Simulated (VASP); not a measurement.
Output of a VASP run:

File OSZICAR:
```
       N       E                     dE             d eps       ncg     rms          rms(c)
DAV:   1     0.945825632665E+02    0.94583E+02   -0.11023E+04   728   0.129E+03
DAV:   2    -0.184682740128E+02   -0.11305E+03   -0.11038E+03   938   0.246E+02
DAV:   3    -0.247152489643E+02   -0.62470E+01   -0.62331E+01  1007   0.534E+01
DAV:   4    -0.248011594929E+02   -0.85911E-01   -0.85880E-01  1011   0.717E+00
DAV:   5    -0.248031615406E+02   -0.20020E-02   -0.20019E-02  1030   0.985E-01    0.484E+01
DAV:   6    -0.230261127856E+02    0.17770E+01   -0.59438E+00   867   0.121E+01    0.366E+01
DAV:   7    -0.229836867835E+02    0.42426E-01   -0.18209E+00   931   0.844E+00    0.356E+00
DAV:   8    -0.229225870426E+02    0.61100E-01   -0.31000E-01   825   0.346E+00    0.182E+00
DAV:   9    -0.229203416288E+02    0.22454E-02   -0.31018E-02  1046   0.115E+00    0.880E-01
DAV:  10    -0.229203564494E+02   -0.14821E-04   -0.31096E-03   930   0.316E-01    0.298E-01
DAV:  11    -0.229204689363E+02   -0.11249E-03   -0.63091E-04  1008   0.151E-01    0.331E-01
DAV:  12    -0.229204407877E+02    0.28149E-04   -0.11570E-04   944   0.595E-02    0.954E-02
DAV:  13    -0.229204433617E+02   -0.25739E-05   -0.11606E-05   923   0.240E-02    0.172E-02
DAV:  14    -0.229204444696E+02   -0.11079E-05   -0.16151E-06   850   0.946E-03    0.850E-03
DAV:  15    -0.229204444817E+02   -0.12165E-07   -0.20942E-07   619   0.366E-03
   1 F= -.22920444E+02 E0= -.22920444E+02  d E =-.987130E-11
```

OUTCAR:
```
------------------------ aborting loop because EDIFF is reached ----------------------------------------
  FORCE on cell =-STRESS in cart. coord.  units (eV):
  Direction    XX          YY          ZZ          XY          YZ          ZX
  --------------------------------------------------------------------------------------
  Total       -0.0310641     -0.0310641      0.0404098      0.0000000     -0.0000000     -0.0000000
  in kB       -0.6634742     -0.6634741      0.8630804      0.0000000     -0.0000000     -0.0000000
  external PRESSURE =      -0.1546226 kB  Pullay stress =       0.0000000 kB
  volume of cell :       75.01
      direct lattice vectors                 reciprocal lattice vectors
     1.824392671 -3.159940581  0.000000000     0.274063806 -0.158230823  0.000000000
     1.824392671  3.159940581  0.000000000     0.274063806  0.158230823  0.000000000
     0.000000000  0.000000000  6.506069549     0.000000000  0.000000000  0.153702630
  FREE ENERGIE OF THE ION-ELECTRON SYSTEM (eV)
  ---------------------------------------------------
  free  energy   TOTEN  =       -22.9204444817 eV

  energy  without entropy=      -22.9204444817  energy(sigma->0) =      -22.92044448
```
(Selected blocks of OUTCAR.)

File POSCAR:
```
HfS2
1
    1.8243926713    -3.1599405808     0.0000000000
    1.8243926713     3.1599405808     0.0000000000
    0.0000000000     0.0000000000     6.5060695494
Hf S
1 2
Direct
  0.0000000000   0.0000000000   0.0000000000
  0.3333330000   0.6666670000   0.2215855998
  0.6666670000   0.3333330000   0.7784144002
```

Q: Reconstruct the remaining input files.

A: This is not unique; one that fits is the input of the run itself, PBE GGA, plane waves, VASP's PBE PAW potentials (set 64).

### INCAR
```
! general
SYSTEM  = HfS2
PREC    = Accurate
ENCUT   = 520   ! plane-wave cut-off (eV)
LREAL   = F
LASPH   = T   ! aspherical one-centre terms

! electronic loop
EDIFF   = 1E-6   ! SCF stop (eV)
NELM    = 100   ! most electronic steps
ALGO    = Normal   ! blocked Davidson
LMAXMIX = 6

! smearing
ISMEAR  = 0   ! Gaussian
SIGMA   = 0.05

! functional
GGA     = PE   ! PBE

! output
LWAVE   = T
LCHARG  = F
```

KPOINTS:
```
Automatic mesh
0
Gamma
6 6 4
0 0 0
```

POTCAR, in this order: Hf_pv S (PBE.64 set). Program: vasp_std.

Without a dispersion term in the relaxation, distances and binding between the weakly bound layers, chains or molecules are unreliable, and so is what depends on them.

The compound is HfS2 in the 1T layered structure. It was relaxed first, which changed the volume by +12 %.
